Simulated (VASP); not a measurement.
Write the native input for VASP 6.6.1 that does the following.

```yaml
Task: single point
Functional: LDA
Potentials_or_basis: VASP PAW LDA potentials, release 64 (Ru_pv, Te)
Cutoff: 520 eV
k_mesh: 3 × 3 × 3
Occupations: fermi-dirac, width 0.05 eV
Spin: no spin polarisation
Dipole_correction: no
Further_INCAR_settings: ALGO = Fast; EDIFF = 1e-06; NBANDS = 60
```

The structure of Te7Ru4 (a cell with a defect) lies in POSCAR:

```
Te7Ru4
1.0
    6.3473040000      0.0384200000      0.0305060000
    0.0384200000      6.4754200000      0.1280440000
    0.0305060000      0.1280440000      6.4328890000
Ru Te
4 7
Direct
    0.0236649336      0.9733825812      0.9792864883
    0.4712725861     -0.0024320923      0.4774493658
    0.5069493954      0.5190090151     -0.0062037428
    0.0073077028      0.5118917895      0.5037011207
    0.3877465725      0.3869068739      0.3785047899
    0.1195471742      0.6079208616      0.8877736698
    0.8686473808      0.1119871846      0.6429704843
    0.6382228517      0.8916782529      0.1134944694
    0.6344835024      0.6294308388      0.6280270970
    0.1145610701      0.8744323258      0.4010808188
    0.3831613807      0.1336760302      0.8767259726
```

The cell was built by a generator and needn't be a form met in nature.

The input as run:

INCAR

```
PREC = Accurate
ENCUT = 520
EDIFF = 1E-6
ISMEAR = -1
SIGMA = 0.05
LREAL = F
LASPH = T
NELM = 100
ALGO = Fast
ISIF = 2
LWAVE = F
LCHARG = F
GGA = CA
NBANDS = 60
```

KPOINTS

```
Automatic mesh
0
Gamma
  3 3 3
```

Potentials or basis: VASP PAW LDA potentials, release 64 (Ru_pv, Te).

The run is started by

```sh
$ cat potpaw_LDA.64/Ru_pv/POTCAR potpaw_LDA.64/Te/POTCAR > POTCAR
$ mpirun -np 1 vasp_std > vasp.out
```

Results of the run:

The pressure is -3.3 GPa, the largest force is 3.289 eV/Å and the band gap on the k mesh is 0.25 eV, indirect (least direct gap 0.33 eV).

Caveat: spin-orbit coupling is left out, which moves the levels of the heavy elements.

Run time: 120 s on 1 thread of AMD EPYC 9R45 96-Core Processor (Zen 5), with other jobs on the host, peak memory 0.32 GiB.
